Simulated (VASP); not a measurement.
# Al (space group Fm-3m): computed properties

The numbers are results of SCAN meta-GGA, VASP's PBE PAW potentials (set 64) (plane waves; VASP), not measurements.

For Al, the space group is Fm-3m (225). The cell is a = 4.0005 Å, b = 4.0005 Å, c = 4.0005 Å, α = 90.00°, β = 90.00°, γ = 90.00°, the volume per atom is 16.01 Å³/atom and the band gap (over mesh and band path) is none (metal, semimetal or under 0.01 eV). The density comes out as 2.80 g/cm³.

```yaml
crystal:
  lattice:
    - [0.00000, 2.00025, 2.00025]
    - [2.00025, 0.00000, 2.00025]
    - [2.00025, 2.00025, 0.00000]
  atoms:
    - { symbol: Al, position: [0.00000, 0.00000, 0.00000] }
```

The structure comes from a measured Al entry (Fm-3m) of the Crystallography Open Database, whose conditions weren't checked. It was relaxed first. Symmetry was kept, so distortions that lower it aren't found.
